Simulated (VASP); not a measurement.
Computed with PBEsol GGA, VASP's PBE PAW potentials (set 64) (plane waves; VASP).

VASP ran on this input.

POSCAR:
```
K3Sb
1
    0.0000000000     4.2041766817     4.2041766817
    4.2041766817     0.0000000000     4.2041766817
    4.2041766817     4.2041766817     0.0000000000
K Sb
3 1
Direct
  0.5000000000   0.5000000000   0.5000000000
  0.7500000000   0.7500000000   0.7500000000
  0.2500000000   0.2500000000   0.2500000000
  0.0000000000   1.0000000000   0.0000000000
```

**INCAR**
```
SYSTEM = K3Sb
PREC = Accurate; ENCUT = 400; LREAL = .FALSE.
LASPH = .TRUE.; NBANDS = 60
EDIFF = 1E-7; NELM = 100; ALGO = Normal
LMAXMIX = 4
ISMEAR = 0; SIGMA = 0.01
GGA = PS
LWAVE = .FALSE.; LCHARG = .FALSE.; NEDOS = 1001
LOPTICS = .TRUE.; CSHIFT = 0.1
```

### KPOINTS
```
Automatic mesh
0
Gamma
11 11 11
0 0 0
```

POTCAR, in this order: K_sv Sb (PBE.64 set). Program: vasp_std.

Output of the run:

**OSZICAR**
```
       N       E                     dE             d eps       ncg     rms          rms(c)
DAV:   1     0.225503954903E+03    0.22550E+03   -0.97411E+03  6736   0.369E+02
DAV:   2     0.409847403946E+01   -0.22141E+03   -0.20932E+03  7800   0.156E+02
DAV:   3    -0.995554503339E+01   -0.14054E+02   -0.13784E+02 10784   0.284E+01
DAV:   4    -0.104564274083E+02   -0.50088E+00   -0.49735E+00  9408   0.443E+00
DAV:   5    -0.104632737844E+02   -0.68464E-02   -0.68461E-02  9260   0.582E-01    0.570E+00
DAV:   6    -0.964973427701E+01    0.81354E+00   -0.53745E-02  8192   0.158E+00    0.515E+00
DAV:   7    -0.952471486249E+01    0.12502E+00   -0.83571E-02  8424   0.925E-01    0.289E+00
DAV:   8    -0.951824425489E+01    0.64706E-02   -0.21112E-02  7856   0.443E-01    0.249E-01
DAV:   9    -0.951735432781E+01    0.88993E-03   -0.15378E-03 10112   0.104E-01    0.125E-01
DAV:  10    -0.951744856434E+01   -0.94237E-04   -0.43714E-04  8716   0.449E-02    0.563E-02
DAV:  11    -0.951746358279E+01   -0.15018E-04   -0.36440E-05  8904   0.158E-02    0.115E-02
DAV:  12    -0.951746302146E+01    0.56133E-06   -0.41501E-06  8692   0.742E-03    0.912E-03
DAV:  13    -0.951746279125E+01    0.23021E-06   -0.54968E-07  8320   0.294E-03    0.345E-03
DAV:  14    -0.951746276465E+01    0.26596E-07   -0.58798E-08  7808   0.641E-04
   1 F= -.95174628E+01 E0= -.95174628E+01  d E =-.239727E-30
 imaginary and real dielectric function
```

OUTCAR:
```
------------------------ aborting loop because EDIFF is reached ----------------------------------------
  FORCE on cell =-STRESS in cart. coord.  units (eV):
  Direction    XX          YY          ZZ          XY          YZ          ZX
  --------------------------------------------------------------------------------------
  Total       -0.0476896     -0.0476896     -0.0476896      0.0000000      0.0000000      0.0000000
  in kB       -0.5141159     -0.5141159     -0.5141159      0.0000000      0.0000000      0.0000000
  external PRESSURE =      -0.5141159 kB  Pullay stress =       0.0000000 kB
  volume of cell :      148.62
      direct lattice vectors                 reciprocal lattice vectors
     0.000000000  4.204176682  4.204176682    -0.118929350  0.118929350  0.118929350
     4.204176682  0.000000000  4.204176682     0.118929350 -0.118929350  0.118929350
     4.204176682  4.204176682  0.000000000     0.118929350  0.118929350 -0.118929350
 POSITION                                       TOTAL-FORCE (eV/Angst)
 -----------------------------------------------------------------------------------
      4.20418      4.20418      4.20418        -0.000000      0.000000     -0.000000
      6.30627      6.30627      6.30627        -0.000000     -0.000000     -0.000000
      2.10209      2.10209      2.10209         0.000000     -0.000000      0.000000
      0.00000      0.00000      0.00000        -0.000000      0.000000     -0.000000
 -----------------------------------------------------------------------------------
    total drift:                               -0.000000      0.000000      0.000000
  FREE ENERGIE OF THE ION-ELECTRON SYSTEM (eV)
  ---------------------------------------------------
  free  energy   TOTEN  =        -9.5174627647 eV

  energy  without entropy=       -9.5174627647  energy(sigma->0) =       -9.51746276

 plasma frequency squared (from intraband transitions) (eV^2)
  --------------------------------------------------------------------------------------
       0.000       0.000       0.000
       0.000       0.000       0.000
       0.000       0.000       0.000

 plasma frequency squared (from interband transitions, int dw w eps(2)(w)) (eV^2)
  --------------------------------------------------------------------------------------
     231.956       0.000       0.000       0.000      -0.000       0.000
       0.000      -0.000     231.956       0.000       0.000      -0.000
      -0.000      -0.000       0.000       0.000     231.956       0.000
```
(Selected blocks of OUTCAR.)

The dielectric response may not be converged in the k-mesh; for small gaps it tends to come out too large.

The structure comes from a computed database's K3Sb entry (Fm-3m); how it stands against other phases isn't given here. It was relaxed first.
